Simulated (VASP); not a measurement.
# A VASP study of TiSi2 (r2SCAN): structure first, properties next, part 3 of 5

What structure does TiSi2 take at this level, and what are its properties? The start is a computed cell from the Materials Project.

VASP 6.6.1; r2SCAN; plane waves and PAW (Ti_sv, Si).

So far. Step 3 (Single point with fields (r2SCAN)): In this run the pressure is -0.01 GPa, small enough to go on. Step 4 (Band structure (r2SCAN)): There is no gap at this level. The relaxed cell has a, b, c = 3.534, 13.527, 3.559 Å (conventional setting).

### 5. Total and projected DOS (r2SCAN)

A density of states needs more k-points than a total energy; ISMEAR = -5 takes tetrahedra, and LORBIT projects the states on the PAW spheres. The mesh is finer than in the run before.

Input file INCAR:

```
SYSTEM = TiSi2
PREC = Accurate
ENCUT = 400
EDIFF = 1E-06
NELM = 100
ISMEAR = -5
SIGMA = 0.05
LREAL = .FALSE.
ALGO = Normal
METAGGA = R2SCAN
LASPH = .TRUE.
NBANDS = 36
LORBIT = 11
LWAVE = .FALSE.
LCHARG = .FALSE.
KPAR = 4
NEDOS = 2001
```

Input file POSCAR:

```
TiSi2
1.0
    3.5339059832      0.0000000000      0.0000000000
    0.0000000000      0.0000000000      3.5594027318
    1.7669529916     -6.7634078204      0.0000000000
Ti Si
2 4
Direct
    0.1030696015      0.7500000000      0.7938607970
    0.8969303985      0.2500000000      0.2061392030
    0.4414352673      0.7500000000      0.1171294654
    0.5585647327      0.2500000000      0.8828705346
    0.7505898266      0.7500000000      0.4988203469
    0.2494101734      0.2500000000      0.5011796531
```

Input file KPOINTS:

```
Automatic mesh
0
Gamma
8 8 8
0 0 0
```

The projector-augmented-wave data sets are Ti_sv and Si (PBE family, release 64).

Started as:

```sh
$ mpirun -np 4 vasp_std
```

Output:

```text
[... set-up lines as in an earlier step ...]
 entering main loop
       N       E                     dE             d eps       ncg     rms          rms(c)
DAV:   1     0.336319328266E+03    0.33632E+03   -0.15826E+04  7576   0.102E+03
DAV:   2    -0.322721807102E+02   -0.36859E+03   -0.35197E+03  7668   0.330E+02
DAV:   3    -0.722876433572E+02   -0.40015E+02   -0.39024E+02 12020   0.959E+01
DAV:   4    -0.753637257540E+02   -0.30761E+01   -0.30235E+01 10560   0.236E+01
DAV:   5    -0.754885998444E+02   -0.12487E+00   -0.12481E+00 10616   0.431E+00    0.212E+01
DAV:   6    -0.645769796234E+02    0.10912E+02   -0.20449E+01  9104   0.405E+01    0.728E+00
DAV:   7    -0.642793485131E+02    0.29763E+00   -0.31073E+00  8968   0.140E+01    0.602E+00
DAV:   8    -0.642633371658E+02    0.16011E-01   -0.41962E-01 10196   0.493E+00    0.134E+00
DAV:   9    -0.642582835008E+02    0.50537E-02   -0.54049E-02  9276   0.165E+00    0.344E-01
DAV:  10    -0.642585569097E+02   -0.27341E-03   -0.38157E-03 10248   0.383E-01    0.150E-01
DAV:  11    -0.642589115198E+02   -0.35461E-03   -0.55453E-04  9336   0.175E-01    0.567E-02
DAV:  12    -0.642588653977E+02    0.46122E-04   -0.12789E-04  9604   0.885E-02    0.207E-02
DAV:  13    -0.642588656364E+02   -0.23875E-06   -0.16100E-05 10600   0.267E-02    0.669E-03
DAV:  14    -0.642588653748E+02    0.26161E-06   -0.95065E-07  5976   0.606E-03
   1 F= -.64258865E+02 E0= -.64258865E+02  d E =0.000000E+00
 -----------------------------------------------------------------------------
|                                                                             |
|           W    W    AA    RRRRR   N    N  II  N    N   GGGG   !!!           |
|           W    W   A  A   R    R  NN   N  II  NN   N  G    G  !!!           |
|           W    W  A    A  R    R  N N  N  II  N N  N  G       !!!           |
|           W WW W  AAAAAA  RRRRR   N  N N  II  N  N N  G  GGG   !            |
|           WW  WW  A    A  R   R   N   NN  II  N   NN  G    G                |
|           W    W  A    A  R    R  N    N  II  N    N   GGGG   !!!           |
|                                                                             |
|     Tetrahedron method does not include variations of the Fermi             |
|     occupations, so forces and stress will be inaccurate. We suggest        |
|     using a different smearing scheme ISMEAR = 1 or 2 for metals in         |
|     relaxations.                                                            |
|                                                                             |
 -----------------------------------------------------------------------------
```

Wall time 55 s (4 MPI ranks of Intel Xeon 6975P-C (Granite Rapids), shared host); peak memory 1.1 GiB.

Parts of OUTCAR (step 5):

```text
   k-points           NKPTS =    105   k-points in BZ     NKDIM =    105   number of bands    NBANDS=     36

   NELECT =      40.0000    total number of electrons

 E-fermi :  10.6073

 k-point     1 :       0.0000    0.0000    0.0000
  band No.  band energies     occupation
    ...
     15       7.8392      2.00000
     16       7.9243      2.00000
     17       8.3199      2.00000
     18       8.3853      2.00000
     19       8.3946      2.00000
     20      11.0734     -0.24854
     21      11.4525      0.00000
     22      11.5303      0.00000
     23      11.5671      0.00000
     24      11.9787      0.00000
    ...

  Total       -0.0367155     -0.0241678      0.0076828      0.0000000      0.0000000      0.0000000
  in kB       -0.6914522     -0.4551448      0.1446885      0.0000000      0.0000000      0.0000000
  external PRESSURE =      -0.3339695 kB  Pullay stress =       0.0000000 kB

 POSITION                                       TOTAL-FORCE (eV/Angst)
 -----------------------------------------------------------------------------------
      1.76695     -5.36920      2.66955        -0.000000      0.045413      0.000000
      3.53391     -1.39420      0.88985         0.000000     -0.045413     -0.000000
      1.76695     -0.79219      2.66955        -0.000000      0.039362     -0.000000
      3.53391     -5.97121      0.88985         0.000000     -0.039362     -0.000000
      3.53391     -3.37373      2.66955        -0.000000     -0.048250     -0.000000
      1.76695     -3.38968      0.88985         0.000000      0.048250     -0.000000
 -----------------------------------------------------------------------------------
    total drift:                                0.000000     -0.000000     -0.000000

  FREE ENERGIE OF THE ION-ELECTRON SYSTEM (eV)
  ---------------------------------------------------
  free  energy   TOTEN  =       -64.2588653748 eV

  energy  without entropy=      -64.2588653748  energy(sigma->0) =      -64.25886537

[... 7 parts as in an earlier step ...]

[... 9 further parts left out ...]
```

With tetrahedra the forces and stress of a metal are not exact derivatives of the energy.

Numbers from this step:

```
irreducible k points   : 105
free energy (TOTEN)    : -64.2589 eV
pressure               : -0.03340 GPa
DOS at the Fermi level : 1.058 states/eV/cell
```

The density of states has structure finer than the step of the table below, so its rows give means over 0.5 eV, whole bins alone (the curve runs from -12.0 to 2.22 eV). Peaks (eV: height): total -2.54: 4.35, -1.79: 3.70, 1.31: 4.84, 2.07: 6.75; Ti d -1.79: 1.39, 2.07: 4.70; Si p -5.71: 0.505, -4.28: 0.752, -3.15: 0.874, 1.76: 0.394; Si s -11.46: 0.531, -10.55: 0.548, -8.36: 0.560, -6.92: 0.426; Ti p -4.28: 0.121, -3.30: 0.125, 1.31: 0.066, 1.76: 0.0666.

States under -12.0 eV and over 2.2 eV are left out. Density of states against energy, zero at the Fermi level; means over each step; values in states/eV/cell:

```
energy (eV)  total    Ti d    Si p    Si s     Ti p     Ti s
      -11.5   1.33  0.0138  0.0548   0.484   0.0340   0.0267
      -11.0   1.29  0.0209  0.0665   0.457   0.0323   0.0204
      -10.5   1.43  0.0298  0.0895   0.491   0.0345   0.0187
      -10.0  0.936  0.0292  0.0651   0.317   0.0202  0.00884
       -9.5  0.825  0.0332  0.0678   0.265   0.0141  0.00874
       -9.0   1.06  0.0377   0.101   0.312   0.0205   0.0163
       -8.5   1.60  0.0691   0.149   0.465   0.0297   0.0256
       -8.0   1.39  0.0684   0.119   0.423   0.0270   0.0173
       -7.5  0.924  0.0535  0.0836   0.278   0.0175   0.0109
       -7.0   1.39  0.0776   0.155   0.345   0.0259   0.0394
       -6.5   1.07  0.0636   0.187   0.166   0.0184   0.0353
       -6.0   1.66  0.0977   0.359   0.141   0.0384   0.0559
       -5.5   2.03   0.144   0.416   0.186   0.0510   0.0679
       -5.0   1.92   0.160   0.423   0.134   0.0516   0.0543
       -4.5   2.36   0.230   0.536   0.121   0.0786   0.0519
       -4.0   2.89   0.339   0.678   0.113    0.105   0.0402
       -3.5   3.41   0.552   0.787  0.0950    0.117   0.0254
       -3.0   3.81   0.813   0.809  0.0810    0.108   0.0204
       -2.5   3.89    1.15   0.714  0.0568   0.0738   0.0136
       -2.0   3.32    1.17   0.536  0.0581   0.0431  0.00887
       -1.5   2.99    1.17   0.433  0.0694   0.0279  0.00811
       -1.0   2.15   0.974   0.277  0.0345   0.0128  0.00563
       -0.5   1.25   0.622   0.142  0.0186  0.00560  0.00408
        0.0   1.33   0.757   0.114  0.0142  0.00612  0.00301
        0.5   2.63    1.42   0.250  0.0497   0.0203   0.0130
        1.0   3.40    1.80   0.292   0.126   0.0340   0.0250
        1.5   4.97    2.77   0.348   0.210   0.0598   0.0519
```

The finer mesh and the other smearing move the Fermi level by -0.01 eV from the 6×6×6 run, a small shift, which tests the Fermi level alone. Of the states within 0.3 eV of the Fermi level, the largest shares in the PAW spheres are Ti d 57 % and Si p 9 %. The rest lies in smaller channels or between the spheres.

### 6. Independent-particle dielectric function (r2SCAN)

LOPTICS sums transitions from filled to empty bands. NBANDS is raised for it.

Input file INCAR:

```
SYSTEM = TiSi2
PREC = Accurate
ENCUT = 400
EDIFF = 1E-06
NELM = 100
ISMEAR = 0
SIGMA = 0.05
LREAL = .FALSE.
ALGO = Normal
METAGGA = R2SCAN
LASPH = .TRUE.
NBANDS = 68
LORBIT = 11
LWAVE = .FALSE.
LCHARG = .FALSE.
KPAR = 4
LOPTICS = .TRUE.
NEDOS = 1500
CSHIFT = 0.1
```

POSCAR is that of step 5.

KPOINTS is that of step 5.

Started as:

```sh
$ mpirun -np 4 vasp_std
```

Output:

```text
[... set-up lines as in an earlier step ...]
 entering main loop
       N       E                     dE             d eps       ncg     rms          rms(c)
DAV:   1     0.324895103793E+03    0.32490E+03   -0.12459E+04 14320   0.539E+02
DAV:   2    -0.315052692175E+02   -0.35640E+03   -0.33061E+03 14480   0.186E+02
DAV:   3    -0.729838980064E+02   -0.41479E+02   -0.39638E+02 18724   0.605E+01
DAV:   4    -0.754084875429E+02   -0.24246E+01   -0.23645E+01 19164   0.132E+01
DAV:   5    -0.754864498752E+02   -0.77962E-01   -0.77901E-01 16640   0.222E+00    0.212E+01
DAV:   6    -0.646341052688E+02    0.10852E+02   -0.93794E+00 16140   0.214E+01    0.739E+00
DAV:   7    -0.642931194478E+02    0.34099E+00   -0.12811E+00 17136   0.681E+00    0.575E+00
DAV:   8    -0.642694902457E+02    0.23629E-01   -0.22910E-01 17828   0.263E+00    0.159E+00
DAV:   9    -0.642611640601E+02    0.83262E-02   -0.58700E-02 16776   0.112E+00    0.290E-01
DAV:  10    -0.642619869556E+02   -0.82290E-03   -0.22910E-03 17788   0.171E-01    0.174E-01
DAV:  11    -0.642621819148E+02   -0.19496E-03   -0.27535E-04 16264   0.737E-02    0.308E-02
DAV:  12    -0.642622038560E+02   -0.21941E-04   -0.34315E-05 18932   0.220E-02    0.148E-02
DAV:  13    -0.642622089404E+02   -0.50844E-05   -0.24936E-06 17604   0.670E-03    0.718E-03
DAV:  14    -0.642622092474E+02   -0.30697E-06   -0.38542E-07 10540   0.237E-03
   1 F= -.64262209E+02 E0= -.64261400E+02  d E =-.161753E-02
 optical routines
 imaginary and real dielectric function
 direction            1
 direction            2
 direction            3
```

It took 98 s on 4 MPI ranks; peak memory 2.5 GiB; 6.5 min of CPU time.

OUTCAR, selected parts (step 6):

```text
   k-points           NKPTS =    105   k-points in BZ     NKDIM =    105   number of bands    NBANDS=     68

   NELECT =      40.0000    total number of electrons

 E-fermi :  10.6226

 k-point     1 :       0.0000    0.0000    0.0000
  band No.  band energies     occupation
    ...
     15       7.8372      2.00000
     16       7.9231      2.00000
     17       8.3185      2.00000
     18       8.3840      2.00000
     19       8.3962      2.00000
     20      11.0736      0.00000
     21      11.4529      0.00000
     22      11.5310      0.00000
     23      11.5683      0.00000
     24      11.9780      0.00000
    ...

  Total       -0.0752129     -0.1417873      0.1065471      0.0000000      0.0000000      0.0000000
  in kB       -1.4164627     -2.6702395      2.0065717      0.0000000      0.0000000      0.0000000
  external PRESSURE =      -0.6933768 kB  Pullay stress =       0.0000000 kB

 POSITION                                       TOTAL-FORCE (eV/Angst)
 -----------------------------------------------------------------------------------
      1.76695     -5.36920      2.66955         0.000000      0.039853     -0.000000
      3.53391     -1.39420      0.88985         0.000000     -0.039853      0.000000
      1.76695     -0.79219      2.66955        -0.000000      0.045924     -0.000000
      3.53391     -5.97121      0.88985         0.000000     -0.045924     -0.000000
      3.53391     -3.37373      2.66955         0.000000     -0.041758      0.000000
      1.76695     -3.38968      0.88985        -0.000000      0.041758     -0.000000
 -----------------------------------------------------------------------------------
    total drift:                                0.000000     -0.000000     -0.000000

  FREE ENERGIE OF THE ION-ELECTRON SYSTEM (eV)
  ---------------------------------------------------
  free  energy   TOTEN  =       -64.2622092474 eV

  energy  without entropy=      -64.2605917185  energy(sigma->0) =      -64.26140048

 plasma frequency squared (from intraband transitions) (eV^2)
  --------------------------------------------------------------------------------------
       8.082       0.000       0.000
       0.000       3.114       0.000
       0.000       0.000      19.194

[... 8 parts as in an earlier step ...]

[... 8 further parts left out ...]
```

These are independent-particle spectra without excitons or local fields, and fine structure depends on the mesh and on CSHIFT. The intraband (Drude) part is not in this spectrum.

Numbers from this step:

* bands: 68
* free energy (TOTEN): -64.2622 eV
* energy at zero smearing: -64.2614 eV
* Fermi energy: 10.62 eV
* pressure: -0.06934 GPa

The imaginary dielectric function has structure finer than the step of the table below, so its rows give means over 1 eV, whole bins alone (the curve runs from 0 to 25.0 eV). Peaks (eV: height): xx 0.2: 110; yy 0.3: 35.8, 1.6: 31.8, 2.4: 29.5, 5.5: 20.3; zz 0.4: 28.4, 1.4: 24.8, 1.8: 24.3, 4.2: 26.8.

Table of imaginary dielectric function by photon energy; means over each step:

```
photon energy (eV)      xx      yy      zz
                 1    28.2    25.9    20.3
                 2    22.8    27.5    19.4
                 3    20.2    22.3    16.2
                 4    18.0    16.1    21.9
                 5    14.9    16.4    17.9
                 6    12.5    14.6    14.4
                 7    8.53    9.77    9.00
                 8    5.66    4.61    4.77
                 9    3.44    2.60    2.67
                10    1.93    1.80    1.65
                11    1.17    1.10   0.959
                12   0.843   0.842   0.722
                13   0.641   0.549   0.588
                14   0.454   0.371   0.381
                15   0.276   0.259   0.256
                16   0.214   0.214   0.187
                17   0.164   0.161   0.161
                18   0.140   0.125   0.155
                19   0.126   0.102   0.133
                20  0.0998  0.0828   0.104
                21  0.0869  0.0772  0.0821
                22  0.0842  0.0674  0.0777
                23  0.0772  0.0713  0.0784
                24  0.0848  0.0657  0.0915
```

Real dielectric function against photon energy:

```
photon energy (eV)       xx       yy       zz
                 0      188     81.1     56.4
                 1     27.5     32.9     26.4
                 2     9.41     10.7     8.71
                 3     7.41     2.62     12.4
                 4     2.55    0.989     9.60
                 5   -0.727     3.92    -3.14
                 6    -3.85    -5.96    -4.85
                 7    -5.95    -7.47    -7.78
                 8    -5.43    -6.95    -6.82
                 9    -4.98    -5.13    -5.27
                10    -3.93    -3.82    -3.76
                11    -2.96    -2.75    -2.87
                12    -2.10    -2.12    -1.97
                13    -1.64    -1.72    -1.59
                14    -1.33    -1.26    -1.15
                15   -0.891   -0.879   -0.834
                16   -0.601   -0.608   -0.546
                17   -0.375   -0.409   -0.332
                18   -0.190   -0.223   -0.153
                19  -0.0460  -0.0587  -0.0202
                20   0.0761   0.0797   0.0935
                21    0.197    0.184    0.212
                22    0.292    0.281    0.306
                23    0.365    0.363    0.395
                24    0.434    0.428    0.439
```

(Continued in part 4 of 5.)

[Lines on the potential files, build, host, timing and source positions are cut from VASP's logs without a mark.]

[Logs are printed without paths, hosts, clocks, repeated set-up lines and the standing remarks that a program may print on its own settings, such as how far it seeks lower states.]

[Hosts, paths, dates, database ids (printed as entryN), source tags and the programs' standing remarks are cut or masked in the printed files.]

[A measured line is paired with the nearest computed mode of its activity, which favours agreement.]

[In band tables of VASP the shares of atoms and orbitals are scaled to a sum of 1 inside the atoms' spheres.]
